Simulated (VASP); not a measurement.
# WS2 (Tungstenite) with PBEsol: from relaxation to properties, part 2 of 8

How well does PBEsol reproduce what experiment finds for WS2 (Tungstenite)? The cell is relaxed first, and properties follow on it. The start is a cell from a database of measured crystal structures.

VASP 6.6.1, plane waves and PAW; the level of theory is named at each step.

So far, gap on the k-mesh (eV): step 2 (relaxing cell and atoms (PBEsol)) 1.21.

The database entry behind the starting cell differs from later determinations by our own check (an axis about 1.4 % long against later determinations), so it need not match the best structure at ambient conditions.

### 3. Density, ELF and potential (PBEsol)

Level of this step: PBEsol; plane waves and PAW (W, S) (VASP).

A single point on the relaxed cell gives a clean self-consistent state, with density, ELF and potential written out.

The input, INCAR:

```
SYSTEM = WS2
PREC = Accurate
ENCUT = 400
EDIFF = 1E-06
NELM = 100
ISMEAR = 0
SIGMA = 0.05
LREAL = .FALSE.
ALGO = Normal
GGA = PS
NBANDS = 24
LASPH = .TRUE.
LORBIT = 11
LWAVE = .FALSE.
LCHARG = .TRUE.
ISIF = 2
LELF = .TRUE.
LVHAR = .TRUE.
```

The input, POSCAR:

```
WS2
1.0
    3.1432285506      0.0000000000      0.0000000000
   -1.5716142753      2.7221157747      0.0000000000
    0.0000000000      0.0000000000     12.6686441095
W S
2 4
Direct
    0.3333333333      0.6666666667      0.2500000000
    0.6666666667      0.3333333333      0.7500000000
    0.3333333333      0.6666666667      0.6262648156
    0.6666666667      0.3333333333      0.1262648156
    0.3333333333      0.6666666667      0.8737351844
    0.6666666667      0.3333333333      0.3737351844
```

The input, KPOINTS:

```
Automatic mesh
0
Gamma
7 7 2
0 0 0
```

The projector-augmented-wave data sets are W and S (PBE family, release 64).

Command:

```
$ mpirun -np 4 vasp_std
```

The log of the run:

```text
[banner, memory and clock lines left out]
running    4 mpi-ranks, on    1 nodes
 distrk:  each k-point on    4 cores,    1 groups
 distr:  one band on    1 cores,    4 groups

 POSCAR found type information on POSCAR W S
 POSCAR found :  2 types and       6 ions
 [... a notice as in an earlier step ...]

 LDA part: xc-table for (Slater+PW92), standard interpolation
 POSCAR, INCAR and KPOINTS ok, starting setup
 FFT: planning ... GRIDC
 FFT: planning ... GRID_SOFT
 FFT: planning ... GRID
 WAVECAR not read
 entering main loop
       N       E                     dE             d eps       ncg     rms          rms(c)
DAV:   1     0.156079501596E+03    0.15608E+03   -0.13980E+04   768   0.107E+03
DAV:   2    -0.415864190299E+02   -0.19767E+03   -0.18905E+03  1080   0.252E+02
DAV:   3    -0.530739488312E+02   -0.11488E+02   -0.11424E+02  1048   0.619E+01
DAV:   4    -0.533170089614E+02   -0.24306E+00   -0.24273E+00  1024   0.977E+00
DAV:   5    -0.533232088065E+02   -0.61998E-02   -0.61983E-02  1056   0.136E+00    0.416E+01
DAV:   6    -0.510968057442E+02    0.22264E+01   -0.93916E+00  1128   0.152E+01    0.187E+01
DAV:   7    -0.508005612123E+02    0.29624E+00   -0.32111E+00  1032   0.100E+01    0.890E+00
DAV:   8    -0.506762281130E+02    0.12433E+00   -0.44220E-01  1056   0.427E+00    0.136E+00
DAV:   9    -0.506710975173E+02    0.51306E-02   -0.64755E-02  1064   0.139E+00    0.581E-01
DAV:  10    -0.506694577648E+02    0.16398E-02   -0.14692E-02  1080   0.691E-01    0.346E-01
DAV:  11    -0.506694004941E+02    0.57271E-04   -0.18715E-03  1048   0.253E-01    0.126E-01
DAV:  12    -0.506693877225E+02    0.12772E-04   -0.35746E-04  1048   0.124E-01    0.626E-02
DAV:  13    -0.506693902454E+02   -0.25230E-05   -0.43617E-05  1096   0.335E-02    0.125E-02
DAV:  14    -0.506693902023E+02    0.43146E-07   -0.17458E-06   768   0.792E-03
   1 F= -.50669390E+02 E0= -.50669390E+02  d E =-.410939E-15
```

It took 6.6 s on 4 MPI ranks of Intel Xeon 6975P-C (Granite Rapids), shared host; peak memory 0.54 GiB; 24 s of CPU time.

Parts of OUTCAR (step 3):

```text
  LATTYP: Found a hexagonal cell.
 ALAT       =     3.1432285506
 C/A-ratio  =     4.0304559168

 Found     16 irreducible k-points:

   ENCUT  =  400.0 eV  29.40 Ry    5.42 a.u.   5.13  5.13 20.66*2*pi/ulx,y,z

   NELECT =      36.0000    total number of electrons

 E-fermi :   6.1992

 k-point     1 :       0.0000    0.0000    0.0000
  band No.  band energies     occupation
    ...
     14       3.8868      2.00000
     15       3.8868      2.00000
     16       4.3297      2.00000
     17       4.8059      2.00000
     18       5.9381      2.00000
     19       8.4236      0.00000
     20       8.4296      0.00000
     21       8.4321      0.00000
     22       8.4345      0.00000
     23       8.5307      0.00000
    ...

 k-point     2 :       0.1429    0.0000    0.0000
  band No.  band energies     occupation
    ...
     14       3.3974      2.00000
     15       3.8220      2.00000
     16       4.5939      2.00000
     17       4.8012      2.00000
     18       5.3869      2.00000
     19       7.7885      0.00000
     20       8.2284      0.00000
     21       8.2315      0.00000
     22       8.2998      0.00000
     23       8.3956      0.00000
    ...

  Total       -0.0528912     -0.0528912     -0.0018511      0.0000000      0.0000000     -0.0000000
  in kB       -0.7817748     -0.7817748     -0.0273615      0.0000000      0.0000000     -0.0000000
  external PRESSURE =      -0.5303037 kB  Pullay stress =       0.0000000 kB

  energy-cutoff  :      400.00
  volume of cell :      108.40
      direct lattice vectors                 reciprocal lattice vectors
     3.143228551  0.000000000  0.000000000     0.318144221  0.183680652  0.000000000
    -1.571614275  2.722115775  0.000000000     0.000000000  0.367361304  0.000000000
     0.000000000  0.000000000 12.668644110     0.000000000  0.000000000  0.078935046

 POSITION                                       TOTAL-FORCE (eV/Angst)
 -----------------------------------------------------------------------------------
     -0.00000      1.81474      3.16716        -0.000000      0.000000     -0.000000
      1.57161      0.90737      9.50148         0.000000     -0.000000     -0.000000
     -0.00000      1.81474      7.93393        -0.000000      0.000000     -0.000278
      1.57161      0.90737      1.59960         0.000000      0.000000     -0.000278
     -0.00000      1.81474     11.06904        -0.000000      0.000000      0.000278
      1.57161      0.90737      4.73472         0.000000     -0.000000      0.000278
 -----------------------------------------------------------------------------------
    total drift:                               -0.000000      0.000000     -0.000000

  FREE ENERGIE OF THE ION-ELECTRON SYSTEM (eV)
  ---------------------------------------------------
  free  energy   TOTEN  =       -50.6693902023 eV

  energy  without entropy=      -50.6693902023  energy(sigma->0) =      -50.66939020

[... 6 parts as in an earlier step ...]

[... 6 further parts left out ...]
```

Numbers from this step:

```yaml
electronic_steps: 14
free_energy_toten: -50.6694 eV
pressure: -0.05303 GPa
```

Valence electrons inside each PAW sphere by angular momentum. Sphere charges, by row:

| atom | s (e) | p (e) | d (e) | tot (e) |
| --- | --- | --- | --- | --- |
| W1 | 0.57 | 0.731 | 4.324 | 5.625 |
| W2 | 0.57 | 0.731 | 4.324 | 5.625 |
| S3 | 1.354 | 2.345 | 0 | 3.699 |
| S4 | 1.354 | 2.345 | 0 | 3.699 |
| S5 | 1.354 | 2.345 | 0 | 3.699 |
| S6 | 1.354 | 2.345 | 0 | 3.699 |

Electrostatic potential energy in the ac plane at fractional y = 0.333, with atoms of W and S within 0.2 Å of it. With pseudopotentials it is smooth inside the atoms' cores, unlike the true potential.

Values in eV, 24 rows by 16 columns, each cell a mean:
```
  4   4   4   4   4   4   4   4   4   4   4   4   4   4   4   4
  1   0  -1  -1   0   1   2   3   3   4   4   4   4   4   3   2
 -3  -5  -7  -8  -7  -4  -1   1   2   2   3   3   2   2   1   0
 -3  -4  -6  -6  -5  -4  -3  -3  -3  -4  -5  -5  -5  -4  -3  -2
 -5  -2  -1  -1  -2  -4  -8 -12 -16 -20 -22 -22 -20 -17 -13  -9
-10  -4  -1  -1  -3  -8 -14 -20 -26 -31 -33 -33 -32 -28 -22 -16
 -8  -3  -1  -1  -2  -6 -12 -18 -24 -28 -30 -31 -29 -25 -20 -14
 -4  -3  -3  -3  -3  -3  -5  -8 -11 -13 -15 -15 -14 -12  -9  -6
 -3  -5  -8  -9  -7  -4  -2  -1  -1  -1  -1  -1  -1   0  -1  -1
 -1  -3  -5  -5  -4  -2   0   1   2   3   3   3   3   3   2   1
  3   2   2   1   2   2   3   3   4   4   4   4   4   4   4   3
  4   4   4   4   4   4   4   4   4   4   4   4   4   4   4   4
  4   4   4   4   4   4   4   3   2   2   1   1   1   2   3   3
  1   3   3   4   3   2   0  -5 -14 -26 -34 -35 -29 -18  -7  -1
 -2   1   2   2   2  -1  -6 -27 -58 -75 -79 -79 -77 -67 -37 -11
 -3  -1   0   0   0  -2  -6 -20 -46 -67 -73 -73 -70 -55 -28  -9
 -5  -6  -7  -7  -7  -6  -5  -5  -8 -13 -18 -18 -15  -9  -5  -4
-10 -12 -14 -14 -13 -11  -8  -5  -2  -1  -1  -1  -1  -2  -4  -6
 -8 -11 -12 -12 -11  -9  -7  -4  -3  -2  -2  -2  -2  -3  -4  -5
 -4  -4  -4  -4  -4  -4  -5  -8 -18 -31 -40 -41 -35 -22 -10  -5
 -3   0   1   1   1  -2  -7 -28 -60 -76 -79 -79 -78 -69 -38 -11
 -1   2   3   3   2   0  -4 -18 -43 -63 -71 -72 -67 -51 -25  -7
  3   3   4   4   4   3   2   0  -4  -9 -13 -13 -10  -5  -1   1
  4   4   4   4   4   4   4   4   4   3   3   3   3   4   4   4
```
Columns run along a (3.1 Å; values clipped at the 3rd and 97th percentile), rows up along c (12.7 Å). Atoms in or near the plane, at fractional coordinates: W at (0.67, 0.75), S at (0.67, 0.13), S at (0.67, 0.37).

ELF in the ac plane at fractional y = 0.333, with atoms of W and S within 0.2 Å of it. It is the smooth field of the valence electrons, not physical close to the nuclei.

Values, 24 rows by 16 columns, each cell a mean:
```
0.17 0.27 0.34 0.35 0.30 0.21 0.12 0.06 0.03 0.03 0.02 0.02 0.02 0.03 0.04 0.09
0.57 0.68 0.73 0.74 0.70 0.60 0.45 0.28 0.14 0.07 0.05 0.04 0.05 0.10 0.21 0.39
0.70 0.75 0.76 0.76 0.75 0.71 0.62 0.47 0.32 0.21 0.16 0.15 0.17 0.25 0.41 0.59
0.68 0.72 0.73 0.72 0.72 0.69 0.61 0.49 0.36 0.28 0.25 0.24 0.25 0.31 0.43 0.58
0.41 0.50 0.55 0.55 0.52 0.44 0.34 0.26 0.18 0.14 0.12 0.11 0.12 0.15 0.22 0.31
0.24 0.30 0.37 0.38 0.32 0.25 0.19 0.10 0.03 0.00 0.00 0.00 0.00 0.01 0.07 0.17
0.26 0.34 0.41 0.42 0.36 0.29 0.22 0.14 0.06 0.02 0.02 0.01 0.02 0.04 0.11 0.20
0.53 0.61 0.64 0.64 0.62 0.56 0.46 0.35 0.26 0.22 0.20 0.19 0.20 0.23 0.31 0.42
0.71 0.74 0.75 0.74 0.74 0.72 0.64 0.52 0.38 0.28 0.23 0.22 0.24 0.32 0.46 0.62
0.67 0.74 0.77 0.77 0.75 0.69 0.57 0.41 0.25 0.15 0.10 0.10 0.12 0.19 0.34 0.53
0.44 0.57 0.64 0.65 0.60 0.48 0.33 0.18 0.09 0.04 0.03 0.02 0.03 0.06 0.13 0.27
0.07 0.11 0.15 0.16 0.13 0.09 0.05 0.04 0.05 0.08 0.10 0.11 0.09 0.06 0.04 0.04
0.17 0.06 0.03 0.02 0.04 0.13 0.29 0.49 0.65 0.76 0.81 0.82 0.78 0.70 0.55 0.36
0.57 0.25 0.08 0.07 0.17 0.46 0.73 0.85 0.90 0.92 0.93 0.93 0.92 0.91 0.88 0.79
0.70 0.42 0.18 0.15 0.32 0.63 0.80 0.84 0.81 0.70 0.56 0.54 0.65 0.78 0.84 0.82
0.68 0.43 0.23 0.20 0.35 0.61 0.78 0.82 0.78 0.65 0.47 0.44 0.59 0.75 0.82 0.80
0.41 0.24 0.15 0.14 0.20 0.35 0.52 0.63 0.68 0.67 0.64 0.64 0.66 0.68 0.66 0.57
0.24 0.21 0.19 0.19 0.20 0.23 0.25 0.26 0.28 0.28 0.27 0.27 0.28 0.28 0.27 0.25
0.27 0.20 0.17 0.16 0.19 0.24 0.31 0.37 0.41 0.42 0.42 0.41 0.42 0.42 0.39 0.33
0.53 0.31 0.18 0.16 0.26 0.46 0.65 0.75 0.77 0.72 0.66 0.65 0.70 0.76 0.77 0.70
0.71 0.46 0.23 0.20 0.37 0.64 0.80 0.83 0.77 0.59 0.37 0.32 0.51 0.73 0.82 0.82
0.67 0.37 0.14 0.11 0.27 0.59 0.79 0.86 0.86 0.83 0.78 0.77 0.81 0.85 0.86 0.82
0.44 0.17 0.05 0.04 0.11 0.34 0.62 0.80 0.88 0.92 0.93 0.93 0.92 0.90 0.83 0.69
0.07 0.03 0.03 0.02 0.03 0.05 0.12 0.24 0.37 0.48 0.55 0.56 0.51 0.41 0.28 0.15
```
Columns run along a (3.1 Å), rows up along c (12.7 Å). Atoms in or near the plane, at fractional coordinates: W at (0.67, 0.75), S at (0.67, 0.13), S at (0.67, 0.37).

Valence density in the ac plane at fractional y = 0.333, with atoms of W and S within 0.2 Å of it. It is the smooth field of the valence electrons, not physical close to the nuclei.

Values in e/Å³, 24 rows by 16 columns, each cell a mean:
```
0.1 0.1 0.1 0.1 0.1 0.1 0.1 0.0 0.0 0.0 0.0 0.0 0.0 0.0 0.0 0.0
0.2 0.2 0.3 0.3 0.3 0.2 0.2 0.1 0.1 0.1 0.1 0.1 0.1 0.1 0.1 0.1
0.4 0.5 0.5 0.5 0.5 0.4 0.3 0.3 0.2 0.1 0.1 0.1 0.1 0.2 0.2 0.3
0.5 0.5 0.6 0.6 0.5 0.5 0.4 0.4 0.3 0.3 0.3 0.3 0.3 0.3 0.3 0.4
0.4 0.4 0.4 0.4 0.4 0.4 0.4 0.4 0.5 0.5 0.6 0.6 0.5 0.5 0.5 0.4
0.4 0.3 0.3 0.3 0.3 0.3 0.4 0.5 0.6 0.7 0.8 0.8 0.7 0.6 0.6 0.5
0.4 0.3 0.3 0.3 0.3 0.3 0.4 0.5 0.6 0.6 0.7 0.7 0.6 0.6 0.5 0.4
0.4 0.4 0.4 0.4 0.4 0.4 0.4 0.4 0.4 0.5 0.5 0.5 0.5 0.4 0.4 0.4
0.5 0.5 0.6 0.6 0.6 0.5 0.4 0.3 0.3 0.2 0.2 0.2 0.2 0.3 0.3 0.4
0.3 0.4 0.4 0.5 0.4 0.4 0.3 0.2 0.1 0.1 0.1 0.1 0.1 0.1 0.2 0.2
0.1 0.2 0.2 0.2 0.2 0.1 0.1 0.1 0.1 0.0 0.0 0.0 0.0 0.1 0.1 0.1
0.0 0.0 0.0 0.0 0.0 0.0 0.0 0.0 0.0 0.0 0.0 0.0 0.0 0.0 0.0 0.0
0.1 0.0 0.0 0.0 0.0 0.1 0.1 0.1 0.2 0.2 0.3 0.3 0.2 0.2 0.1 0.1
0.2 0.1 0.1 0.1 0.1 0.2 0.3 0.5 0.7 0.9 1.0 1.0 0.9 0.8 0.5 0.3
0.4 0.2 0.2 0.1 0.2 0.3 0.6 0.9 1.1 0.9 0.5 0.4 0.7 1.1 1.0 0.7
0.5 0.3 0.2 0.2 0.3 0.4 0.6 0.9 1.1 1.0 0.7 0.6 0.9 1.1 1.0 0.7
0.4 0.3 0.3 0.3 0.3 0.4 0.4 0.5 0.7 0.7 0.8 0.8 0.7 0.7 0.6 0.5
0.4 0.4 0.4 0.4 0.4 0.4 0.3 0.3 0.3 0.3 0.3 0.3 0.3 0.3 0.3 0.3
0.4 0.4 0.4 0.4 0.4 0.4 0.4 0.4 0.4 0.4 0.4 0.4 0.4 0.4 0.4 0.4
0.4 0.3 0.3 0.2 0.3 0.4 0.5 0.7 0.9 1.0 1.0 0.9 1.0 0.9 0.8 0.6
0.5 0.3 0.2 0.2 0.2 0.4 0.6 1.0 1.1 0.8 0.3 0.2 0.7 1.1 1.1 0.8
0.3 0.2 0.1 0.1 0.2 0.3 0.5 0.8 1.0 1.0 0.9 0.9 1.0 1.0 0.9 0.6
0.1 0.1 0.1 0.0 0.1 0.1 0.2 0.3 0.4 0.6 0.7 0.7 0.6 0.5 0.3 0.2
0.0 0.0 0.0 0.0 0.0 0.0 0.1 0.1 0.1 0.1 0.1 0.1 0.1 0.1 0.1 0.1
```
Columns run along a (3.1 Å), rows up along c (12.7 Å). Atoms in or near the plane, at fractional coordinates: W at (0.67, 0.75), S at (0.67, 0.13), S at (0.67, 0.37).

In this run the pressure is -0.05 GPa, small enough to go on.

[end of part 2 of 8]

[Lines on the potential files, build, host, timing and source positions are cut from VASP's logs without a mark.]

[Logs are printed without paths, hosts, clocks, repeated set-up lines and the standing remarks that a program may print on its own settings, such as how far it seeks lower states.]

[Hosts, paths, dates, database ids (printed as entryN), source tags and the programs' standing remarks are cut or masked in the printed files.]

[A measured line is paired with the nearest computed mode of its activity, which favours agreement.]

[In band tables of VASP the shares of atoms and orbitals are scaled to a sum of 1 inside the atoms' spheres.]
